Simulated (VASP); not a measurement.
# Lattice of Sn across functionals and dispersion corrections, part 2 of 3

Which functional gives the lattice of Sn as experiment finds it, and is a dearer one worth its cost? LASPH is on for some levels and off for others; the table marks which. The start is a cell from a database of measured crystal structures.

VASP 6.6.1, plane waves and PAW; the level of theory is named at each step.

Still holding for the runs below: The k-mesh is coarse for a metal.

So far. Step 2 (Relaxation with LDA): It ends with forces that vanish by symmetry and a pressure of 0.02 GPa. The volume lies -3.5 % from that of the database's start, which holds the thermal and zero-point expansion of its experiment. LDA is known to overbind. The conventional cell has a = 5.729 and c = 3.197 Å.

The database entry behind the starting cell differs from later determinations by our own check (about 0.15 % long, nanocrystals), so it need not match the best structure at ambient conditions.

### 3. Relaxation with PBEsol

This step: PBEsol; plane waves and PAW (Sn_d) (VASP 6.6.1).

PBEsol restores the gradient expansion of exchange and is tuned for the cells of solids.

INCAR reads:

```
SYSTEM = Sn
PREC = Accurate
ENCUT = 520
EDIFF = 1E-06
NELM = 100
ISMEAR = -1
SIGMA = 0.05
LREAL = .FALSE.
ALGO = Normal
GGA = PS
NBANDS = 20
LORBIT = 11
LWAVE = .FALSE.
LCHARG = .FALSE.
KPAR = 2
IBRION = 2
NSW = 60
ISIF = 3
EDIFFG = -0.01
```

POSCAR reads:

```
Sn
1.0
   -2.9196440750      2.9196440750      1.5938000000
    2.9196440750     -2.9196440750      1.5938000000
    2.9196440750      2.9196440750     -1.5938000000
Sn
2
Direct
    0.0000000000      0.0000000000      0.0000000000
    0.7500000000      0.2500000000      0.5000000000
```

KPOINTS reads:

```
Automatic mesh
0
Gamma
8 8 8
0 0 0
```

The projector-augmented-wave data sets are Sn_d (PBE family, release 64).

Command:

```console
$ mpirun -np 2 vasp_std
```

Log:

```text
[banner, memory and clock lines left out]
running    2 mpi-ranks, on    1 nodes
 distrk:  each k-point on    1 cores,    2 groups
 distr:  one band on    1 cores,    1 groups

 POSCAR found type information on POSCAR Sn
 POSCAR found :  1 types and       2 ions
 [... a notice as in an earlier step ...]

 LDA part: xc-table for (Slater+PW92), standard interpolation
 POSCAR, INCAR and KPOINTS ok, starting setup
 FFT: planning ... GRIDC
 FFT: planning ... GRID_SOFT
 FFT: planning ... GRID
 WAVECAR not read
 entering main loop
       N       E                     dE             d eps       ncg     rms          rms(c)
DAV:   1     0.218433614458E+03    0.21843E+03   -0.14590E+04  2376   0.219E+03
DAV:   2     0.135654995765E+02   -0.20487E+03   -0.20132E+03  2372   0.459E+02
DAV:   3    -0.785373439966E+01   -0.21419E+02   -0.21189E+02  2672   0.139E+02
DAV:   4    -0.852465393203E+01   -0.67092E+00   -0.66991E+00  2732   0.268E+01
DAV:   5    -0.855163769787E+01   -0.26984E-01   -0.26983E-01  3268   0.510E+00    0.242E+00
DAV:   6    -0.851887826618E+01    0.32759E-01   -0.51996E-02  3200   0.337E+00    0.130E+00
DAV:   7    -0.850908417214E+01    0.97941E-02   -0.25232E-02  3216   0.233E+00    0.193E-01
DAV:   8    -0.850854087587E+01    0.54330E-03   -0.21264E-03  2984   0.660E-01    0.323E-02
DAV:   9    -0.850854677386E+01   -0.58980E-05   -0.61743E-05  3240   0.737E-02    0.138E-02
DAV:  10    -0.850854601257E+01    0.76129E-06   -0.50545E-06  2808   0.288E-02
   1 F= -.85085460E+01 E0= -.85036835E+01  d E =-.850855E+01
 curvature:   0.00 expect dE= 0.000E+00 dE for cont linesearch  0.000E+00
 trial: gam= 0.00000 g(F)=  0.652E-49 g(S)=  0.656E-02 ort = 0.000E+00 (trialstep = 0.100E+01)
 search vector abs. value=  0.656E-02
 bond charge predicted
       N       E                     dE             d eps       ncg     rms          rms(c)
DAV:   1    -0.859712518843E+01   -0.88578E-01   -0.18759E+00  2736   0.194E+01    0.155E+00
DAV:   2    -0.853251165413E+01    0.64614E-01   -0.12699E-01  2952   0.567E+00    0.758E-01
DAV:   3    -0.851288017597E+01    0.19631E-01   -0.49948E-02  3176   0.351E+00    0.142E-01
DAV:   4    -0.851235746987E+01    0.52271E-03   -0.49451E-03  2796   0.849E-01    0.393E-02
DAV:   5    -0.851233621487E+01    0.21255E-04   -0.21864E-04  3288   0.157E-01    0.174E-02
DAV:   6    -0.851233464473E+01    0.15701E-05   -0.22378E-05  2576   0.506E-02    0.283E-03
DAV:   7    -0.851233481657E+01   -0.17184E-06   -0.14355E-06  1628   0.177E-02
   2 F= -.85123348E+01 E0= -.85080709E+01  d E =-.378880E-02
[...]
3 F= -.85123647E+01 E0= -.85081149E+01  d E =-.381865E-02
[...]
4 F= -.85131642E+01 E0= -.85089316E+01  d E =-.799551E-03
[...]
5 F= -.85131842E+01 E0= -.85089503E+01  d E =-.819571E-03
[...]
6 F= -.85131723E+01 E0= -.85089382E+01  d E =-.807617E-03
[...]
7 F= -.85131878E+01 E0= -.85089540E+01  d E =-.823149E-03
[...]
8 F= -.85131878E+01 E0= -.85089536E+01  d E =-.823092E-03
 curvature:  -0.99 expect dE=-0.413E-04 dE for cont linesearch -0.383E-07
 trial: gam=-0.06201 g(F)=  0.142E-51 g(S)=  0.416E-04 ort = 0.823E-05 (trialstep = 0.107E+01)
 search vector abs. value=  0.474E-04
 bond charge predicted
       N       E                     dE             d eps       ncg     rms          rms(c)
DAV:   1    -0.851396319084E+01   -0.77515E-03   -0.16947E-02  2736   0.195E+00    0.148E-01
DAV:   2    -0.851338068781E+01    0.58250E-03   -0.11560E-03  3112   0.551E-01    0.709E-02
DAV:   3    -0.851320925298E+01    0.17143E-03   -0.45241E-04  3184   0.335E-01    0.126E-02
DAV:   4    -0.851320083409E+01    0.84189E-05   -0.40895E-05  2832   0.778E-02    0.365E-03
DAV:   5    -0.851320010946E+01    0.72463E-06   -0.14614E-06  1608   0.162E-02
   9 F= -.85132001E+01 E0= -.85089853E+01  d E =-.123520E-04
 trial-energy change:   -0.000012  1 .order   -0.000007   -0.000044    0.000029
 step:   0.7370(harm=  0.6445)  dis= 0.00000  next Energy=    -8.513205 (dE=-0.168E-04)
 reached required accuracy - stopping structural energy minimisation
```

Elapsed: 63 s, on 2 MPI ranks of Intel Xeon 6975P-C (Granite Rapids), shared host; peak memory 0.47 GiB; 2.1 min of CPU time.

Parts of OUTCAR (step 3):

```text
 Found     59 irreducible k-points:

   NELECT =      28.0000    total number of electrons

 E-fermi :   7.8679

 k-point     1 :       0.0000    0.0000    0.0000
  band No.  band energies     occupation
    ...
     10     -13.1245      2.00000
     11      -3.2949      2.00000
     12       4.5226      2.00000
     13       6.0004      2.00000
     14       6.0004      2.00000
     15      10.9371      0.00000
     16      14.3553      0.00000
     17      14.3553      0.00000
     18      14.4654      0.00000
     19      14.5557      0.00000
    ...

 k-point     2 :       0.1250    0.0000    0.0000
  band No.  band energies     occupation
    ...
     10     -13.1351      2.00000
     11      -2.9897      2.00000
     12       4.1069      2.00000
     13       6.0102      2.00000
     14       6.9797      2.00000
     15      11.4548      0.00000
     16      12.0776      0.00000
     17      12.5471      0.00000
     18      13.6212      0.00000
     19      14.0996      0.00000
    ...

  Total       -0.0195502     -0.0195502     -0.0144688      0.0000000      0.0000000      0.0000000
  in kB       -0.5819700     -0.5819700     -0.4307057      0.0000000      0.0000000      0.0000000
  external PRESSURE =      -0.5315485 kB  Pullay stress =       0.0000000 kB

  energy-cutoff  :      520.00
  volume of cell :       53.82
      direct lattice vectors                 reciprocal lattice vectors
    -2.889863731  2.889863731  1.611192680     0.000000000  0.173018539  0.310329116
     2.889863731 -2.889863731  1.611192680     0.173018539  0.000000000  0.310329116
     2.889863731  2.889863731 -1.611192680     0.173018539  0.173018539  0.000000000

 POSITION                                       TOTAL-FORCE (eV/Angst)
 -----------------------------------------------------------------------------------
      0.00000      0.00000      0.00000        -0.000000      0.000000      0.000000
     -0.00000      2.88986      0.80560         0.000000     -0.000000     -0.000000
 -----------------------------------------------------------------------------------
    total drift:                               -0.000000      0.000000     -0.000000

  FREE ENERGIE OF THE ION-ELECTRON SYSTEM (eV)
  ---------------------------------------------------
  free  energy   TOTEN  =        -8.5132001095 eV

  energy  without entropy=       -8.5047705208  energy(sigma->0) =       -8.50898532

 total charge
# of ion       s       p       d       tot
------------------------------------------
    1        1.229   1.024   9.979  12.232
    2        1.229   1.024   9.979  12.232
--------------------------------------------------
tot          2.459   2.047  19.957  24.463

[... 9 parts as in an earlier step ...]

[... 5 further parts left out ...]
```

CONTCAR:

```
Sn
   1.00000000000000
    -2.8898637305203647    2.8898637305203647    1.6111926799215737
     2.8898637305203647   -2.8898637305203647    1.6111926799215737
     2.8898637305203647    2.8898637305203647   -1.6111926799215737
  Sn
     2
Direct
     0.0000000000000000    0.0000000000000000    0.0000000000000000
     0.7500000000000000    0.2500000000000000    0.5000000000000000
```

The PAW data sets were made with PBE, which is usual practice but a small mismatch for other functionals.

Relaxation path:

| step | energy less that of the first step (eV) | largest force (eV/Å) | pressure (GPa) | volume (Å³) |
| --- | --- | --- | --- | --- |
| 1 | 0.0000 | 0.0000 | -0.60 | 54.34 |
| 2 | -0.0038 | 0.0000 | 0.19 | 53.55 |
| 3 | -0.0038 | 0.0000 | 0.34 | 53.45 |
| 4 | -0.0046 | 0.0000 | 0.07 | 53.69 |
| 5 | -0.0046 | 0.0000 | 0.08 | 53.72 |
| 6 | -0.0046 | 0.0000 | 0.03 | 53.78 |
| 7 | -0.0046 | 0.0000 | 0.07 | 53.74 |
| 8 | -0.0046 | 0.0000 | 0.07 | 53.74 |
| 9 | -0.0047 | 0.0000 | -0.05 | 53.82 |

| conventional cell, symmetrised | before | after | change |
| --- | --- | --- | --- |
| a (Å) | 5.839 | 5.780 | -1.0 % |
| b (Å) | 5.839 | 5.780 | -1.0 % |
| c (Å) | 3.188 | 3.222 | +1.1 % |
| volume (Å³/atom) | 27.17 | 26.91 | -1.0 % |

Final coordinates:

```cif
data_structure
_symmetry_space_group_name_H-M 'P 1'
_symmetry_Int_Tables_number 1
_cell_length_a 4.3930
_cell_length_b 4.3930
_cell_length_c 4.3930
_cell_angle_alpha 97.731
_cell_angle_beta 97.731
_cell_angle_gamma 136.968
_cell_volume 53.82
loop_
_atom_site_label
_atom_site_type_symbol
_atom_site_fract_x
_atom_site_fract_y
_atom_site_fract_z
_atom_site_occupancy
Sn1 Sn 0.00000 0.00000 0.00000 1
Sn2 Sn 0.75000 0.25000 0.50000 1
```

Numbers from this step:

```yaml
free_energy_toten: -8.513 eV
energy_at_zero_smearing: -8.509 eV
fermi_energy: 7.868 eV
pressure: -0.05315 GPa
scf_cycles_over_all_ionic_steps: 52
```

It ends at 26.91 Å³/atom, -1.0 % from the start, with -0.05 GPa left. The conventional cell has a = 5.780 and c = 3.222 Å.

### 4. Relaxation with PBE

This step: PBE; plane waves and PAW (Sn_d) (VASP 6.6.1).

PBE, the usual starting point, adds the gradient of the density.

Edit INCAR of step 3 so:

```diff
@@ -9,3 +9,3 @@
 ALGO = Normal
-GGA = PS
+GGA = PE
 NBANDS = 20
```

POSCAR is that of step 3.

KPOINTS is that of step 3.

Command:

```console
$ mpirun -np 2 vasp_std
```

Log:

```text
[banner, memory and clock lines left out]
running    2 mpi-ranks, on    1 nodes
[...]
LDA part: xc-table for (Slater+PW92), standard interpolation
 POSCAR, INCAR and KPOINTS ok, starting setup
[...]
entering main loop
       N       E                     dE             d eps       ncg     rms          rms(c)
DAV:   1     0.219324416150E+03    0.21932E+03   -0.14621E+04  2376   0.219E+03
DAV:   2     0.145292998001E+02   -0.20480E+03   -0.20125E+03  2372   0.460E+02
DAV:   3    -0.690650222017E+01   -0.21436E+02   -0.21205E+02  2672   0.139E+02
DAV:   4    -0.757602158856E+01   -0.66952E+00   -0.66851E+00  2720   0.268E+01
[...]
DAV:   9    -0.758317389588E+01   -0.64191E-05   -0.59497E-05  3220   0.729E-02    0.136E-02
DAV:  10    -0.758317255625E+01    0.13396E-05   -0.79691E-06  3020   0.392E-02    0.113E-03
DAV:  11    -0.758317278412E+01   -0.22787E-06   -0.31631E-07  1652   0.787E-03
   1 F= -.75831728E+01 E0= -.75783445E+01  d E =-.758317E+01
[... from here on, the cycles between the ionic steps are left out ...]
   2 F= -.76019607E+01 E0= -.75973262E+01  d E =-.187879E-01
   3 F= -.76027020E+01 E0= -.75980151E+01  d E =-.195292E-01
   4 F= -.76026964E+01 E0= -.75980146E+01  d E =-.195236E-01
   5 F= -.76038477E+01 E0= -.75996277E+01  d E =-.115138E-02
   6 F= -.76043982E+01 E0= -.76005354E+01  d E =-.170188E-02
   7 F= -.76044025E+01 E0= -.76005609E+01  d E =-.170618E-02
[...]
reached required accuracy - stopping structural energy minimisation
```

Elapsed: 57 s, on 2 MPI ranks; peak memory 0.46 GiB.

Parts of OUTCAR (step 4):

```text
  Total       -0.0103979     -0.0103979     -0.0066190      0.0000000      0.0000000      0.0000000
  in kB       -0.2928781     -0.2928781     -0.1864380      0.0000000      0.0000000      0.0000000
  external PRESSURE =      -0.2573981 kB  Pullay stress =       0.0000000 kB

 POSITION                                       TOTAL-FORCE (eV/Angst)
 -----------------------------------------------------------------------------------
      0.00000      0.00000      0.00000         0.000000     -0.000000      0.000000
      0.00000      2.93960      0.82281        -0.000000      0.000000     -0.000000
 -----------------------------------------------------------------------------------
    total drift:                               -0.000000      0.000000     -0.000000

  FREE ENERGIE OF THE ION-ELECTRON SYSTEM (eV)
  ---------------------------------------------------
  free  energy   TOTEN  =        -7.6044025338 eV

  energy  without entropy=       -7.5967191724  energy(sigma->0) =       -7.60056085

[... 2 parts as in an earlier step ...]

[... 2 further parts left out ...]
[key lines of the parts left out:]
E-fermi :   7.3838
```

The steps of the relaxation:

| step | energy less that of the first step (eV) | largest force (eV/Å) | pressure (GPa) | volume (Å³) |
| --- | --- | --- | --- | --- |
| 1 | 0.0000 | 0.0000 | 2.32 | 54.34 |
| 2 | -0.0188 | 0.0000 | -0.54 | 57.49 |
| 3 | -0.0195 | 0.0000 | -0.06 | 56.95 |
| 4 | -0.0195 | 0.0000 | -0.15 | 57.00 |
| 5 | -0.0207 | 0.0000 | -0.15 | 56.95 |
| 6 | -0.0212 | 0.0000 | -0.08 | 56.89 |
| 7 | -0.0212 | 0.0000 | -0.03 | 56.88 |

| conventional cell, symmetrised | before | after | change |
| --- | --- | --- | --- |
| a (Å) | 5.839 | 5.879 | +0.7 % |
| b (Å) | 5.839 | 5.879 | +0.7 % |
| c (Å) | 3.188 | 3.291 | +3.3 % |
| volume (Å³/atom) | 27.17 | 28.44 | +4.7 % |

The relaxed structure:

```cif
data_structure
_symmetry_space_group_name_H-M 'P 1'
_symmetry_Int_Tables_number 1
_cell_length_a 4.4711
_cell_length_b 4.4711
_cell_length_c 4.4711
_cell_angle_alpha 97.786
_cell_angle_beta 97.786
_cell_angle_gamma 136.808
_cell_volume 56.88
loop_
_atom_site_label
_atom_site_type_symbol
_atom_site_fract_x
_atom_site_fract_y
_atom_site_fract_z
_atom_site_occupancy
Sn1 Sn 0.00000 0.00000 0.00000 1
Sn2 Sn 0.75000 0.25000 0.50000 1
```

It ends at 28.44 Å³/atom, +4.7 % from the start, with -0.03 GPa left. The conventional cell has a = 5.879 and c = 3.291 Å.

### 5. Relaxation with r2SCAN

This step: r2SCAN; plane waves and PAW (Sn_d) (VASP 6.6.1).

r2SCAN adds the kinetic-energy density, costs more than a GGA and is run with LASPH.

Edit INCAR of step 4 so:

```diff
@@ -9,3 +9,4 @@
 ALGO = Normal
-GGA = PE
+METAGGA = R2SCAN
+LASPH = .TRUE.
 NBANDS = 20
```

POSCAR is that of step 4.

KPOINTS is that of step 4.

Command:

```console
$ mpirun -np 2 vasp_std
```

Log:

```text
[banner, memory and clock lines left out]
running    2 mpi-ranks, on    1 nodes
[...]
[... a notice as in an earlier step ...]

 LDA part: xc-table for (None), standard interpolation
 POSCAR, INCAR and KPOINTS ok, starting setup
[...]
entering main loop
       N       E                     dE             d eps       ncg     rms          rms(c)
DAV:   1     0.180286664697E+03    0.18029E+03   -0.14965E+04  2368   0.225E+03
DAV:   2    -0.301842618484E+02   -0.21047E+03   -0.20683E+03  2368   0.472E+02
DAV:   3    -0.526451463790E+02   -0.22461E+02   -0.22243E+02  2664   0.144E+02
DAV:   4    -0.533670379462E+02   -0.72189E+00   -0.72083E+00  2720   0.281E+01
[...]
DAV:  12    -0.492300301488E+02   -0.12215E-05   -0.21389E-06  2264   0.173E-02    0.418E-03
DAV:  13    -0.492300277923E+02    0.23565E-05   -0.27350E-06  1944   0.267E-02    0.729E-04
DAV:  14    -0.492300277884E+02    0.38463E-08   -0.25105E-07  1424   0.446E-03
   1 F= -.49230028E+02 E0= -.49225621E+02  d E =-.492300E+02
[... from here on, the cycles between the ionic steps are left out ...]
   2 F= -.49237303E+02 E0= -.49233581E+02  d E =-.727556E-02
   3 F= -.49237351E+02 E0= -.49233661E+02  d E =-.732291E-02
   4 F= -.49239325E+02 E0= -.49235794E+02  d E =-.197421E-02
   5 F= -.49239474E+02 E0= -.49236082E+02  d E =-.212360E-02
   6 F= -.49239473E+02 E0= -.49236057E+02  d E =-.212268E-02
   7 F= -.49239475E+02 E0= -.49236069E+02  d E =-.212426E-02
   8 F= -.49239486E+02 E0= -.49236117E+02  d E =-.105548E-04
 trial-energy change:   -0.000011  1 .order   -0.000011   -0.000022   -0.000000
 step:   1.0907(harm=  1.0907)  dis= 0.00000  next Energy=   -49.239486 (dE=-0.110E-04)
 reached required accuracy - stopping structural energy minimisation
```

Run time: 4.5 min. Hardware: 2 MPI ranks; peak memory 0.49 GiB; 9 min of CPU time.

Parts of OUTCAR (step 5):

```text
  Total       -0.0032296     -0.0032296      0.0005893      0.0000000      0.0000000      0.0000000
  in kB       -0.0935455     -0.0935455      0.0170695      0.0000000      0.0000000      0.0000000
  external PRESSURE =      -0.0566738 kB  Pullay stress =       0.0000000 kB

 POSITION                                       TOTAL-FORCE (eV/Angst)
 -----------------------------------------------------------------------------------
      0.00000      5.81019      0.00000         0.000000     -0.000000      0.000000
     -0.00000      2.90509      0.81928        -0.000000      0.000000     -0.000000
 -----------------------------------------------------------------------------------
    total drift:                                0.000000      0.000000     -0.000000

  FREE ENERGIE OF THE ION-ELECTRON SYSTEM (eV)
  ---------------------------------------------------
  free  energy   TOTEN  =       -49.2394855101 eV

  energy  without entropy=      -49.2327485761  energy(sigma->0) =      -49.23611704

[... 2 parts as in an earlier step ...]

[... 2 further parts left out ...]
[key lines of the parts left out:]
E-fermi :   7.6440
```

Relaxation path:

| step | energy less that of the first step (eV) | largest force (eV/Å) | pressure (GPa) | volume (Å³) |
| --- | --- | --- | --- | --- |
| 1 | 0.0000 | 0.0000 | 0.92 | 54.34 |
| 2 | -0.0073 | 0.0000 | -0.32 | 55.57 |
| 3 | -0.0073 | 0.0000 | -0.41 | 55.69 |
| 4 | -0.0093 | 0.0000 | -0.07 | 55.37 |
| 5 | -0.0094 | 0.0000 | 0.11 | 55.25 |
| 6 | -0.0094 | 0.0000 | 0.03 | 55.27 |
| 7 | -0.0094 | 0.0000 | 0.04 | 55.26 |
| 8 | -0.0095 | 0.0000 | -0.01 | 55.31 |

| conventional cell, symmetrised | before | after | change |
| --- | --- | --- | --- |
| a (Å) | 5.839 | 5.810 | -0.5 % |
| b (Å) | 5.839 | 5.810 | -0.5 % |
| c (Å) | 3.188 | 3.277 | +2.8 % |
| volume (Å³/atom) | 27.17 | 27.66 | +1.8 % |

The relaxed structure:

```
Sn
1.0
    -2.90509    2.90509    1.63855
     2.90509   -2.90509    1.63855
     2.90509    2.90509   -1.63855
Sn
2
Direct
  0.00000 0.00000 0.00000
  0.75000 0.25000 0.50000
```

It ends at 27.66 Å³/atom, +1.8 % from the start, with -0.01 GPa left. The conventional cell has a = 5.810 and c = 3.277 Å.

### 6. Relaxation with PBE + D3(BJ)

This step: PBE with D3(BJ); plane waves and PAW (Sn_d) (VASP 6.6.1).

A dispersion term adds the long-range attraction that semilocal functionals lack. D3 with Becke-Johnson damping keeps a finite attraction at short range.

Edit INCAR of step 5 so:

```diff
@@ -9,4 +9,4 @@
 ALGO = Normal
-METAGGA = R2SCAN
-LASPH = .TRUE.
+GGA = PE
+IVDW = 12
 NBANDS = 20
```

POSCAR is that of step 5.

KPOINTS is that of step 5.

Command:

```console
$ mpirun -np 2 vasp_std
```

Log:

```text
[... set-up lines as in an earlier step ...]
 entering main loop
       N       E                     dE             d eps       ncg     rms          rms(c)
[... 11 cycles as in an earlier step ...]
   1 F= -.83613966E+01 E0= -.83565683E+01  d E =-.836140E+01
[...]
2 F= -.83639901E+01 E0= -.83597211E+01  d E =-.259350E-02
[...]
3 F= -.83646444E+01 E0= -.83605141E+01  d E =-.324782E-02
[...]
4 F= -.83647143E+01 E0= -.83606013E+01  d E =-.331777E-02
[...]
5 F= -.83647155E+01 E0= -.83606035E+01  d E =-.331891E-02
[...]
reached required accuracy - stopping structural energy minimisation
```

Wall time 39 s (2 MPI ranks); peak memory 0.47 GiB; 77 s of CPU time.

From OUTCAR (step 6):

```text
 Edisp (eV)   -0.77718

 Edisp (eV)   -0.77717

  Total       0.00983     0.00983     0.00918     0.00000     0.00000     0.00000
  in kB       0.28925     0.28925     0.27014     0.00000     0.00000     0.00000
  external pressure =        0.28 kB  Pullay stress =        0.00 kB

 POSITION                                       TOTAL-FORCE (eV/Angst)
 -----------------------------------------------------------------------------------
      0.00000     -0.00000      0.00000         0.000000      0.000000     -0.000000
     -0.00000      2.90101      0.80833        -0.000000     -0.000000      0.000000
 -----------------------------------------------------------------------------------
    total drift:                               -0.000000      0.000000     -0.000000

  FREE ENERGIE OF THE ION-ELECTRON SYSTEM (eV)
  ---------------------------------------------------
  free  energy   TOTEN  =        -8.3647154890 eV

  energy  without entropy=       -8.3564915147  energy(sigma->0) =       -8.36060350

[... 2 parts as in an earlier step ...]

[... 2 further parts left out ...]
[key lines of the parts left out:]
E-fermi :   7.9057
```

Dispersion corrections of this kind ignore metallic screening and tend to overbind metals.

It ends at 27.21 Å³/atom, +0.1 % from the start, with 0.03 GPa left. The conventional cell has a = 5.802 and c = 3.233 Å. Against plain PBE, the dispersion term moves a by -1.3 % and c by -1.8 %.

(Continued in part 3 of 3.)

[Lines on the potential files, build, host, timing and source positions are cut from VASP's logs without a mark.]

[Logs are printed without paths, hosts, clocks, repeated set-up lines and the standing remarks that a program may print on its own settings, such as how far it seeks lower states.]

[Hosts, paths, dates, database ids (printed as entryN), source tags and the programs' standing remarks are cut or masked in the printed files.]

[A measured line is paired with the nearest computed mode of its activity, which favours agreement.]

[In band tables of VASP the shares of atoms and orbitals are scaled to a sum of 1 inside the atoms' spheres.]
